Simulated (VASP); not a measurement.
# A VASP 6.6.1 single-point calculation on K2S

INCAR

```
METAGGA = MS2
NELM = 120
NSW = 0
PREC = Accurate
LCHARG = .FALSE.
LASPH = .TRUE.
IBRION = -1
EDIFF = 1E-7
NELECT = 24.5
LREAL = .FALSE.
ISMEAR = -1
ISIF = 2
ENCUT = 520
SIGMA = 0.02
NBANDS = 19
LWAVE = .FALSE.
```

KPOINTS

```
KPOINTS created by Atomic Simulation Environment
0
Gamma
6 6 6
0 0 0
```

POSCAR

```
S  K
 1.0000000000000000
     0.2369472718000000    3.7545662808000002    3.7545662808000002
     3.7545662808000002    0.2369472718000000    3.7545662808000002
     3.7545662808000002    3.7545662808000002    0.2369472718000000
 S   K
   1   2
Cartesian
  0.0000000000000000 -0.0000000000000000  0.0000000000000000
  1.8935865550201423  1.8935865550201423  1.8935865550201423
  5.8524932783798578  5.8524932783798578  5.8524932783798569
```

The recommended PBE PAW datasets give the neutral cell 24 valence electrons.

Command

```
mpirun -np 1 vasp_std
```

Problem. How does this run end, and what does it give?

Solution. It converged. Results: pressure 5.4 GPa.

OSZICAR

```
N       E                     dE             d eps       ncg     rms          rms(c)
DAV:   1     0.125583309929E+03    0.12558E+03   -0.10501E+04  1216   0.104E+03
DAV:   2    -0.211944579089E+02   -0.14678E+03   -0.14346E+03  1371   0.307E+02
DAV:   3    -0.371515796450E+02   -0.15957E+02   -0.15403E+02  2388   0.679E+01
DAV:   4    -0.380887510827E+02   -0.93717E+00   -0.92402E+00  1805   0.159E+01
DAV:   5    -0.381259105823E+02   -0.37159E-01   -0.37130E-01  1745   0.250E+00    0.120E+01
DAV:   6    -0.234174029725E+02    0.14709E+02   -0.54656E+01  1625   0.351E+01    0.728E+00
DAV:   7    -0.231304715784E+02    0.28693E+00   -0.20654E+00  1479   0.121E+01    0.560E+00
DAV:   8    -0.231980201818E+02   -0.67549E-01   -0.28828E-01  1636   0.486E+00    0.326E+00
DAV:   9    -0.233064764299E+02   -0.10846E+00   -0.26444E-01  1949   0.437E+00    0.130E+00
DAV:  10    -0.233335786913E+02   -0.27102E-01   -0.21426E-02  2025   0.129E+00    0.686E-01
...
DAV:  15    -0.233476821738E+02   -0.66914E-05   -0.36772E-05  1888   0.559E-02    0.276E-02
DAV:  16    -0.233477139829E+02   -0.31809E-04   -0.43914E-05  1955   0.643E-02    0.124E-02
DAV:  17    -0.233477160141E+02   -0.20312E-05   -0.13602E-06  1468   0.999E-03    0.432E-03
DAV:  18    -0.233477134770E+02    0.25371E-05   -0.67034E-07  1936   0.677E-03    0.240E-03
DAV:  19    -0.233477129716E+02    0.50537E-06   -0.24495E-08   836   0.131E-03    0.313E-04
DAV:  20    -0.233477126894E+02    0.28222E-06   -0.86942E-09   821   0.941E-04    0.591E-04
DAV:  21    -0.233477127982E+02   -0.10879E-06   -0.92469E-09   794   0.913E-04    0.319E-04
DAV:  22    -0.233477130326E+02   -0.23441E-06   -0.73628E-09   758   0.843E-04    0.880E-05
DAV:  23    -0.233477130573E+02   -0.24695E-07   -0.25165E-09   734   0.333E-04
   1 F= -.23347713E+02 E0= -.23346946E+02  d E =-.153409E-02
```

The cell is charged and sits in a uniform background.

On sound settings PBE gives a gap of 2.44 eV on its mesh and a pressure of 1.8 GPa for the intended cell.

Timing: the VASP run behind this (3 atoms in its input) took 4.2 min (wall time) on one MPI rank of Intel Xeon Platinum 8488C. The host was shared, so the time is rough.
